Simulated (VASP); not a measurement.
# BeSnP2 (P-4m2) in VASP: a series of runs

BeSnP2 is run at these levels: PBE, r2SCAN; tasks: single point.

Everything below comes from runs of VASP 6.6.1. Logs are shortened: lines on timing, memory, paths and dates and some standing lists are left out, and cuts for length are marked.

## (1) The cell of the first run

It takes space group P-4m2 (No. 115, tetragonal). The conventional cell has a = 3.831 Å, b = 3.831 Å, c = 5.385 Å, α = 90.00°, β = 90.00°, γ = 90.00°. Be (site symmetry -4m2) has 4 P at 2.21 Å within 2.9 Å. P (site symmetry 2mm) has 2 Be at 2.21 Å and 2 Sn at 2.49 Å within 2.9 Å. Sn (site symmetry -4m2) has 4 P at 2.49 Å within 3.3 Å.

## (2) Single point, PBE (biaxial xy strain -0.8%)

INCAR

```
SYSTEM = BeSnP2
PREC = Accurate ; ENCUT = 600
EDIFF = 1E-6 ; ISMEAR = -1
SIGMA = 0.02 ; LREAL = .FALSE.
LASPH = .TRUE. ; NELM = 120
ALGO = Normal ; ISIF = 2
LWAVE = .FALSE. ; LCHARG = .FALSE.
GGA = PE ; NBANDS = 21
GGA_COMPAT = .FALSE.
```

KPOINTS

```
Automatic mesh
0
G
  6 6 6
  0 0 0
```

POSCAR

```
BeSnP2
1.0
    3.8310194317      0.0000000000      0.0000000000
    0.0000000000      3.8310194317      0.0000000000
    0.0000000000      0.0000000000      5.3845528526
Be P Sn
1 2 1
Direct
    0.0000000000      0.0000000000      0.0000000000
    0.0000000000      0.5000000000      0.2039765280
    0.5000000000      0.0000000000      0.7960234720
    0.5000000000      0.5000000000      0.5000000000
```

Potentials or basis: VASP PAW PBE potentials, release 64 (Be, P, Sn_d).

Command:

```sh
$ cat potpaw_PBE.64/Be/POTCAR potpaw_PBE.64/P/POTCAR potpaw_PBE.64/Sn_d/POTCAR > POTCAR
$ mpirun -np 1 vasp_std > vasp.out
```

OUTCAR:

```text
SYSTEM = BeSnP2
   PREC = Accurate
   ENCUT = 600
   EDIFF = 1E-6
   ISMEAR = -1
   LREAL = .FALSE.
   LASPH = .TRUE.
   NELM = 120
   ISIF = 2
   GGA = PE

 ion  position               nearest neighbor table
   1  0.000  0.000  0.000-   2 2.21   3 2.21   2 2.21   3 2.21
   2  0.000  0.500  0.204-   1 2.21   1 2.21   4 2.49   4 2.49
   3  0.500  0.000  0.796-   1 2.21   1 2.21   4 2.49   4 2.49
   4  0.500  0.500  0.500-   2 2.49   3 2.49   3 2.49   2 2.49

  LATTYP: Found a simple tetragonal cell.
 ALAT       =     3.8310194317
 C/A-ratio  =     1.4055143673

  Lattice vectors:

 A1 = (   3.8310194317,   0.0000000000,   0.0000000000)
 A2 = (   0.0000000000,   3.8310194317,   0.0000000000)
 A3 = (   0.0000000000,   0.0000000000,   5.3845528526)

Analysis of symmetry for initial positions (statically):
=====================================================================
 Subroutine PRICEL returns:
 Original cell was already a primitive cell.

 Routine SETGRP: Setting up the symmetry group for a
 simple tetragonal supercell.

 Subroutine GETGRP returns: Found  8 space group operations
 (whereof  8 operations were pure point group operations)
 out of a pool of 16 trial point group operations.

The static configuration has the point symmetry D_2d.

Analysis of symmetry for dynamics (positions and initial velocities):
=====================================================================
 Subroutine PRICEL returns:
 Original cell was already a primitive cell.

 Routine SETGRP: Setting up the symmetry group for a
 simple tetragonal supercell.

 Subroutine GETGRP returns: Found  8 space group operations
 (whereof  8 operations were pure point group operations)
 out of a pool of 16 trial point group operations.

The dynamic configuration has the point symmetry D_2d.

 Subroutine INISYM returns: Found  8 space group operations
 (whereof  8 operations are pure point group operations),
 and found     1 'primitive' translations

----------------------------------------------------------------------------------------

                                     Primitive cell

  volume of cell :      79.0275

  direct lattice vectors                    reciprocal lattice vectors
     3.831019432  0.000000000  0.000000000     0.261027128  0.000000000  0.000000000
     0.000000000  3.831019432  0.000000000     0.000000000  0.261027128  0.000000000
     0.000000000  0.000000000  5.384552853     0.000000000  0.000000000  0.185716442

  length of vectors
     3.831019432  3.831019432  5.384552853     0.261027128  0.261027128  0.185716442

  position of ions in fractional coordinates (direct lattice)
     0.000000000  0.000000000  0.000000000
     0.000000000  0.500000000  0.203976528
     0.500000000  0.000000000  0.796023472
     0.500000000  0.500000000  0.500000000

  ion indices of the primitive-cell ions
   primitive index   ion index
                 1           1
                 2           2
                 3           3
                 4           4

----------------------------------------------------------------------------------------

 KPOINTS: Automatic mesh

Automatic generation of k-mesh.
 Grid dimensions read from file:
 generate k-points for:    6    6    6

 Generating k-lattice:

  Cartesian coordinates                     Fractional coordinates (reciprocal lattice)
     0.043504521  0.000000000  0.000000000     0.166666667  0.000000000  0.000000000
     0.000000000  0.043504521  0.000000000     0.000000000  0.166666667  0.000000000
     0.000000000  0.000000000  0.030952740     0.000000000  0.000000000  0.166666667

  Length of vectors
     0.043504521  0.043504521  0.030952740

  Shift w.r.t. Gamma in fractional coordinates (k-lattice)
     0.000000000  0.000000000  0.000000000

 Subroutine IBZKPT returns following result:
 ===========================================

 Found     40 irreducible k-points:

 Following reciprocal coordinates:
            Coordinates               Weight
  0.000000  0.000000  0.000000      1.000000
  0.166667  0.000000  0.000000      4.000000
  0.333333  0.000000  0.000000      4.000000
  0.500000  0.000000  0.000000      2.000000
  0.166667  0.166667  0.000000      4.000000
  0.333333  0.166667  0.000000      8.000000
[... 16 lines left out ...]
  0.333333  0.000000  0.333333      8.000000
  0.500000  0.000000  0.333333      4.000000
 [... further k-points ...]
   k-points           NKPTS =     40   k-points in BZ     NKDIM =     40   number of bands    NBANDS=     21
   number of dos      NEDOS =    301   number of ions     NIONS =      4
   total plane-waves  NPLWV =  49152
   dimension x,y,z NGX =    32 NGY =   32 NGZ =   48
   dimension x,y,z NGXF=    64 NGYF=   64 NGZF=   96
   ions per type =               1   2   1
   NGX,Y,Z   is equivalent  to a cutoff of  13.89, 13.89, 14.82 a.u.
   NGXF,Y,Z  is equivalent  to a cutoff of  27.77, 27.77, 29.64 a.u.
 SYSTEM =  BeSnP2
   PREC   = accura    normal or accurate (medium, high low for compatibility)
   ISTART =      0    job   : 0-new  1-cont  2-samecut
   ICHARG =      2    charge: 1-file 2-atom 10-const
   ISPIN  =      1    spin polarized calculation?
   LNONCOLLINEAR =      F non collinear calculations
   LSORBIT =      F    spin-orbit coupling
   LASPH  =      T    aspherical Exc in radial PAW
   ENCUT  =  600.0 eV  44.10 Ry    6.64 a.u.   7.65  7.65 10.75*2*pi/ulx,y,z
   NELM   =    120;   NELMIN=  2; NELMDL= -5     # of ELM steps
   EDIFF  = 0.1E-05   stopping-criterion for ELM
   LREAL  =      F    real-space projection
   EDIFFG = 0.1E-04   stopping-criterion for IOM
   NSW    =      0    number of steps for IOM
   IBRION =     -1    ionic relax: 0-MD 1-quasi-New 2-CG
   NFREE  =      0    steps in history (QN), initial steepest desc. (CG)
   ISIF   =      2    stress and relaxation
   ISYM   =      2    0-nonsym 1-usesym 2-fastsym
   POTIM  = 0.5000    time-step for ionic-motion
   TEBEG  =    0.0;   TEEND  =   0.0 temperature during run
   PSTRESS=    0.0 pullay stress
   NELECT =      26.0000    total number of electrons
   NUPDOWN=      -1.0000    fix difference up-down
   EMIN   =  10.00;   EMAX   =-10.00  energy-range for DOS
   EFERMI =   0.00;   METHOD = LEGACY
   ISMEAR =    -1;   SIGMA  =   0.02  broadening in eV -4-tet -1-fermi 0-gaus
   EFERMI_NEDOS =   21; number of points for ismear=-14 and -15
   IALGO  =     38    algorithm
   IMIX   =      4    mixing-type and parameters
     AMIX     =   0.40;   BMIX     =  1.00
     AMIX_MAG =   1.60;   BMIX_MAG =  1.00
  volume/ion in A,a.u.               =      19.76       133.33
  Fermi-wavevector in a.u.,A,eV,Ry     =   1.130160  2.135692 17.378191  1.277261
  Thomas-Fermi vector in A             =   2.266855
   LORBIT       =      0    0 simple, 1 ext, 2 COOP (PROOUT), +10 PAW based schemes
   GGA     = PE    functional components
   LHFCALC =     F    Hartree Fock is set to
   AEXX    =    0.0000 exact exchange contribution
   IVDW    =     0    specifies the selected vdW correction
   LEPSILON=     F    determine dielectric tensor
   LRPA    =     F    only Hartree local field effects (RPA)
 non-spin polarized calculation
  energy-cutoff  :      600.00
  volume of cell :       79.03
 maximum number of plane-waves:      2669
 NGX is ok and might be reduce to    32
   NGX = 15   NGY = 15   NGZ = 21

 number of electron      26.0000006 magnetization

 Free energy of the ion-electron system (eV)
  ---------------------------------------------------
  ext. energy  EPLUGINS =         0.00000000
  ---------------------------------------------------
  free energy    TOTEN  =       -19.21980164 eV

  energy without entropy =      -19.21980159  energy(sigma->0) =      -19.21980162

 E-fermi :   5.9793     XC(G=0):  -9.6108

 val. band max:        5.7381735629   @ k =   0.0000   0.0000   0.0000
 cond. band min:       6.2065881116   @ k =   0.5000   0.5000   0.0000
 fundamental gap:      0.4684145488
 Fermi energy:         5.9793283945

 k-point     1 :       0.0000    0.0000    0.0000
  band No.  band energies     occupation
      1     -15.7513      2.00000
      2     -15.6838      2.00000
      3     -15.6838      2.00000
      4     -15.6430      2.00000
      5     -15.6342      2.00000
      6      -6.8233      2.00000
[... 13 lines left out ...]
     20      15.0983      0.00000
     21      15.1900      0.00000

 k-point     2 :       0.1667    0.0000    0.0000
  band No.  band energies     occupation
      1     -15.7414      2.00000
      2     -15.6908      2.00000
      3     -15.6834      2.00000
      4     -15.6393      2.00000
      5     -15.6375      2.00000
      6      -6.6021      2.00000
[... 13 lines left out ...]
     20      14.0773      0.00000
     21      14.6594      0.00000

 k-point     3 :       0.3333    0.0000    0.0000
  band No.  band energies     occupation
      1     -15.7236      2.00000
      2     -15.7045      2.00000
      3     -15.6825      2.00000
      4     -15.6441      2.00000
      5     -15.6301      2.00000
      6      -5.9879      2.00000
[... 13 lines left out ...]
     20      12.8164      0.00000
     21      13.6372      0.00000

 k-point     4 :       0.5000    0.0000    0.0000
  band No.  band energies     occupation
      1     -15.7163      2.00000
      2     -15.7108      2.00000
      3     -15.6821      2.00000
      4     -15.6475      2.00000
      5     -15.6243      2.00000
      6      -5.3889      2.00000
[... 13 lines left out ...]
     20      12.9165      0.00000
     21      13.5269      0.00000

 k-point     5 :       0.1667    0.1667    0.0000
  band No.  band energies     occupation
      1     -15.7315      2.00000
      2     -15.6915      2.00000
      3     -15.6883      2.00000
      4     -15.6410      2.00000
      5     -15.6363      2.00000
      6      -6.3809      2.00000
[... 13 lines left out ...]
     20      13.2431      0.00000
     21      13.2629      0.00000

 k-point     6 :       0.3333    0.1667    0.0000
  band No.  band energies     occupation
      1     -15.7163      2.00000
      2     -15.7018      2.00000
      3     -15.6864      2.00000
      4     -15.6480      2.00000
      5     -15.6284      2.00000
      6      -5.7665      2.00000
[... 13 lines left out ...]
     20      12.4833      0.00000
     21      12.9350      0.00000

 k-point     7 :       0.5000    0.1667    0.0000
  band No.  band energies     occupation
      1     -15.7156      2.00000
      2     -15.7024      2.00000
      3     -15.6843      2.00000
      4     -15.6514      2.00000
      5     -15.6231      2.00000
      6      -5.1559      2.00000
[... 13 lines left out ...]
     20      13.4238      0.00000
     21      13.7628      0.00000
[... 291 lines left out ...]
      1     -15.7139      2.00000
      2     -15.7139      2.00000
      3     -15.6633      2.00000
      4     -15.6565      2.00000
      5     -15.6171      2.00000
      6      -3.9682      2.00000
[... 13 lines left out ...]
     20      15.0553      0.00000
     21      15.8776      0.00000

 k-point    21 :       0.0000    0.0000    0.3333
  band No.  band energies     occupation
      1     -15.7513      2.00000
      2     -15.6841      2.00000
      3     -15.6841      2.00000
      4     -15.6419      2.00000
      5     -15.6341      2.00000
      6      -6.3934      2.00000
[... 13 lines left out ...]
     20      12.4480      0.00000
     21      13.8354      0.00000

 k-point    22 :       0.1667    0.0000    0.3333
  band No.  band energies     occupation
      1     -15.7415      2.00000
      2     -15.6912      2.00000
      3     -15.6837      2.00000
      4     -15.6382      2.00000
      5     -15.6375      2.00000
      6      -6.1848      2.00000
[... 13 lines left out ...]
     20      12.6406      0.00000
     21      12.9900      0.00000

 k-point    23 :       0.3333    0.0000    0.3333
  band No.  band energies     occupation
      1     -15.7238      2.00000
      2     -15.7050      2.00000
      3     -15.6828      2.00000
      4     -15.6441      2.00000
      5     -15.6290      2.00000
      6      -5.6419      2.00000
[... 13 lines left out ...]
     20      12.9515      0.00000
     21      13.7055      0.00000

 k-point    24 :       0.5000    0.0000    0.3333
  band No.  band energies     occupation
      1     -15.7171      2.00000
      2     -15.7108      2.00000
      3     -15.6823      2.00000
      4     -15.6474      2.00000
      5     -15.6233      2.00000
      6      -5.2279      2.00000
[... 13 lines left out ...]
     20      13.8130      0.00000
     21      14.4906      0.00000

 [... further k-points ...]

------------------------ aborting loop because EDIFF is reached ----------------------------------------

  FORCE on cell =-STRESS in cart. coord.  units (eV):
  Direction    XX          YY          ZZ          XY          YZ          ZX
  --------------------------------------------------------------------------------------
  -------------------------------------------------------------------------------------
  Total        1.2185548      1.2185548      1.0973039      0.0000000      0.0000000      0.0000000
  in kB       24.7045694     24.7045694     22.2463690      0.0000000      0.0000000      0.0000000
  external PRESSURE =      23.8851692 kB  Pullay stress =       0.0000000 kB

 VOLUME and BASIS-vectors are now :
 -----------------------------------------------------------------------------
  energy-cutoff  :      600.00
  volume of cell :       79.03
      direct lattice vectors                 reciprocal lattice vectors
     3.831019432  0.000000000  0.000000000     0.261027128  0.000000000  0.000000000
     0.000000000  3.831019432  0.000000000     0.000000000  0.261027128  0.000000000
     0.000000000  0.000000000  5.384552853     0.000000000  0.000000000  0.185716442

 POSITION                                       TOTAL-FORCE (eV/Angst)
 -----------------------------------------------------------------------------------
      0.00000      0.00000      0.00000         0.000000      0.000000      0.000000
      0.00000      1.91551      1.09832         0.000000      0.000000     -0.246641
      1.91551      0.00000      4.28623        -0.000000      0.000000      0.246641
      1.91551      1.91551      2.69228         0.000000     -0.000000      0.000000
 -----------------------------------------------------------------------------------
    total drift:                                0.000000      0.000000     -0.000000

  FREE ENERGIE OF THE ION-ELECTRON SYSTEM (eV)
  ---------------------------------------------------
  free  energy   TOTEN  =       -19.2198016440 eV

  energy  without entropy=      -19.2198015893  energy(sigma->0) =      -19.21980162
```

Run time: 53 s. Hardware: 1 thread of Intel Xeon (Emerald Rapids), shared host; peak memory 0.26 GiB.

Results:

```
Free energy            : -19.2198 eV
Pressure               : 2.4 GPa
Largest force          : 0.247 eV/Å
Band gap on the k mesh : 0.47 eV (least direct gap 1.34 eV)
```

Forces on the atoms (eV/Å):
```
Be   0.000  0.000  0.000
P    0.000  0.000 -0.247
P    0.000  0.000  0.247
Sn   0.000  0.000  0.000
```

Stress tensor (GPa, compression positive):
```
2.47 0.00 0.00
0.00 2.47 0.00
0.00 0.00 2.22
```

Caveat: the cell differs from its parent crystal (biaxial xy strain -0.8%); semilocal functionals underestimate gaps, and a narrow one can read as zero; spin-orbit coupling is left out, which moves the levels of the heavy elements. A k mesh can miss the band edges.

## (3) Single point, r2SCAN (biaxial xy strain -0.8%)

POSCAR is that of step 2.

INCAR.step1

```
ALGO = Normal
EDIFF = 1E-5
ENCUT = 660
GGA = PE
GGA_COMPAT = F
ISMEAR = 0
LASPH = T
LCHARG = F
LREAL = F
LWAVE = T
NBANDS = 21
NELM = 120
PREC = Accurate
SIGMA = 0.01
```

INCAR.step2

```
ALGO = Normal
EDIFF = 1E-6
ENCUT = 660
GGA_COMPAT = F
ISIF = 2
ISMEAR = 0
ISTART = 1
LASPH = T
LCHARG = F
LMIXTAU = T
LREAL = F
LWAVE = F
METAGGA = R2SCAN
NBANDS = 21
NELM = 120
PREC = Accurate
SIGMA = 0.01
```

KPOINTS

```
k-points
0
Gamma
  6 6 6
```

Potentials or basis: VASP PAW PBE potentials, release 64 (Be, P, Sn_d).

Command:

```sh
$ cat potpaw_PBE.64/Be/POTCAR potpaw_PBE.64/P/POTCAR potpaw_PBE.64/Sn_d/POTCAR > POTCAR
$ cp INCAR.step1 INCAR
$ mpirun -np 1 vasp_std > vasp.out
$ cp INCAR.step2 INCAR
$ mpirun -np 1 vasp_std > vasp.out
```

Run time: 3.2 min. Hardware: 1 thread of Intel Xeon (Emerald Rapids), shared host; peak memory 0.29 GiB.

The run converged. Its results:

- Free energy: -48.1537 eV
- Pressure: 1.2 GPa
- Largest force: 0.028 eV/Å
- Band gap on the k mesh: 0.70 eV (least direct gap 1.68 eV)

Forces on the atoms (eV/Å):
```
Be   0.000  0.000  0.000
P    0.000  0.000  0.028
P    0.000  0.000 -0.028
Sn   0.000  0.000  0.000
```

Stress tensor (GPa, compression positive):
```
1.43 0.00 0.00
0.00 1.43 0.00
0.00 0.00 0.73
```

Levels at points of the mesh, in eV from the valence-band top:
```csv
k point,band 9,band 10,band 11,band 12,band 13,band 14,band 15,band 16,band 17,band 18
"(0.00, 0.00, 0.00)",-3.04,-3.04,-0.46,0.00,0.00,1.68,2.07,3.54,3.75,3.75
"(0.50, 0.00, 0.00)",-4.27,-4.13,-3.31,-1.46,-1.40,3.33,4.01,4.70,5.54,5.58
"(0.50, 0.50, 0.00)",-5.06,-3.35,-3.00,-3.00,-2.22,0.70,1.48,1.48,3.68,10.21
"(0.00, 0.00, 0.50)",-2.93,-2.12,-2.12,-1.73,-1.73,2.35,2.46,4.25,4.74,6.16
"(0.50, 0.00, 0.50)",-5.86,-1.50,-1.35,-1.29,-0.87,1.34,3.31,4.14,4.72,4.89
"(0.50, 0.50, 0.50)",-4.76,-4.71,-3.84,-3.84,-2.98,4.45,4.69,4.69,5.81,6.52
```

Caveat: the cell differs from its parent crystal (biaxial xy strain -0.8%); semilocal functionals underestimate gaps, and a narrow one can read as zero; the PAW data sets were made with another functional, which shifts forces and pressure a little; spin-orbit coupling is left out, which moves the levels of the heavy elements. A k mesh can miss the band edges.
